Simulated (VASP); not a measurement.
Computed with LDA (Ceperley-Alder, Perdew-Zunger) with spin-orbit coupling, VASP's LDA PAW potentials (set 64) (plane waves; VASP).

Input for VASP

KPOINTS:
```
Automatic mesh
0
Gamma
6 6 9
0 0 0
```

**KPOINTS_OPT**
```
k-points along high-symmetry lines
5
Line-mode
Reciprocal
  0.000000   0.000000   0.000000 ! GAMMA
  0.000000   0.500000   0.000000 ! X

  0.000000   0.500000   0.000000 ! X
  0.500000   0.500000   0.000000 ! M

  0.500000   0.500000   0.000000 ! M
  0.000000   0.000000   0.000000 ! GAMMA

  0.000000   0.000000   0.000000 ! GAMMA
  0.000000   0.000000   0.500000 ! Z

  0.000000   0.000000   0.500000 ! Z
  0.000000   0.500000   0.500000 ! R

  0.000000   0.500000   0.500000 ! R
  0.500000   0.500000   0.500000 ! A

  0.500000   0.500000   0.500000 ! A
  0.000000   0.000000   0.500000 ! Z

  0.000000   0.500000   0.000000 ! X
  0.000000   0.500000   0.500000 ! R

  0.500000   0.500000   0.000000 ! M
  0.500000   0.500000   0.500000 ! A
```

INCAR:
```
ALGO = Normal
EDIFF = 1E-6
ENCUT = 520
GGA_COMPAT = F
ISMEAR = 0
LASPH = T
LCHARG = F
LMAXMIX = 6
LREAL = F
LSORBIT = T
LWAVE = F
MAGMOM = 0 0 0 0 0 0 0 0 0 0 0 0 0 0 0 0 0 0
NELM = 100
PREC = Accurate
SIGMA = 0.05
SYSTEM = IrO2
```

**POSCAR**
```
IrO2
1.0
  4.4524610214   0.0000000000   0.0000000000
  0.0000000000   4.4524610214   0.0000000000
  0.0000000000   0.0000000000   3.1477611500
Ir O
2 4
direct
  0.0000000000   0.0000000000   0.0000000000
  0.5000000000   0.5000000000   0.5000000000
  0.3089411369   0.3089411369   0.0000000000
  0.8089411369   0.1910588631   0.5000000000
  0.1910588631   0.8089411369   0.5000000000
  0.6910588631   0.6910588631   0.0000000000
```

POTCAR, in this order: Ir O (LDA.64 set). Program: vasp_ncl.

Output of the run:

**OSZICAR**
```
       N       E                     dE             d eps       ncg     rms          rms(c)
DAV:   1     0.529558750297E+03    0.52956E+03   -0.20760E+04  5000   0.169E+03
DAV:   2     0.174039415751E+02   -0.51215E+03   -0.49582E+03  5062   0.507E+02
DAV:   3    -0.533852277607E+02   -0.70789E+02   -0.68207E+02  7120   0.190E+02
DAV:   4    -0.575102081528E+02   -0.41250E+01   -0.40449E+01  6572   0.449E+01
DAV:   5    -0.576223232362E+02   -0.11212E+00   -0.11186E+00  6774   0.782E+00    0.596E+01
DAV:   6    -0.505827728862E+02    0.70396E+01   -0.46820E+01  7134   0.638E+01    0.276E+01
DAV:   7    -0.499872128108E+02    0.59556E+00   -0.59493E+00  7352   0.307E+01    0.196E+01
DAV:   8    -0.498164704053E+02    0.17074E+00   -0.48521E-01  7486   0.804E+00    0.583E+00
DAV:   9    -0.498033338711E+02    0.13137E-01   -0.84871E-02  7516   0.266E+00    0.640E-01
DAV:  10    -0.498023788900E+02    0.95498E-03   -0.69893E-03  5858   0.929E-01    0.262E-01
DAV:  11    -0.498017345533E+02    0.64434E-03   -0.19110E-03  7152   0.434E-01    0.199E-01
DAV:  12    -0.498016949146E+02    0.39639E-04   -0.33896E-04  6662   0.158E-01    0.641E-02
DAV:  13    -0.498016946651E+02    0.24949E-06   -0.11237E-05  7372   0.355E-02    0.520E-02
DAV:  14    -0.498016897514E+02    0.49137E-05   -0.84594E-06  7130   0.315E-02    0.114E-02
DAV:  15    -0.498016894521E+02    0.29929E-06   -0.73785E-07  3368   0.683E-03
   1 F= -.49801689E+02 E0= -.49799605E+02  d E =-.416879E-02  mag=    -0.0000    -0.0000    -0.0000
       N       E                     dE             ncg
```

OUTCAR:
```
------------------------ aborting loop because EDIFF is reached ----------------------------------------
  FORCE on cell =-STRESS in cart. coord.  units (eV):
  Direction    XX          YY          ZZ          XY          YZ          ZX
  --------------------------------------------------------------------------------------
  Total        0.5455986      0.5455986      0.6588693      0.0000000      0.0000000      0.0000000
  in kB       14.0081830     14.0081830     16.9163958      0.0000000      0.0000000      0.0000000
  external PRESSURE =      14.9775873 kB  Pullay stress =       0.0000000 kB
  volume of cell :       62.40
      direct lattice vectors                 reciprocal lattice vectors
     4.452461021  0.000000000  0.000000000     0.224594891  0.000000000  0.000000000
     0.000000000  4.452461021  0.000000000     0.000000000  0.224594891  0.000000000
     0.000000000  0.000000000  3.147761150     0.000000000  0.000000000  0.317686112
  FREE ENERGIE OF THE ION-ELECTRON SYSTEM (eV)
  ---------------------------------------------------
  free  energy   TOTEN  =       -49.8016894521 eV

  energy  without entropy=      -49.7975206646  energy(sigma->0) =      -49.79960506

 Ion:    1  E_soc:     -0.9864281

 Ion:    2  E_soc:     -0.9864281

 Ion:    3  E_soc:     -0.0000044

 Ion:    4  E_soc:     -0.0000044

 Ion:    5  E_soc:     -0.0000044

 Ion:    6  E_soc:     -0.0000044
```
(Selected blocks of OUTCAR.)

The compound is IrO2 in the rutile structure. It was relaxed first.
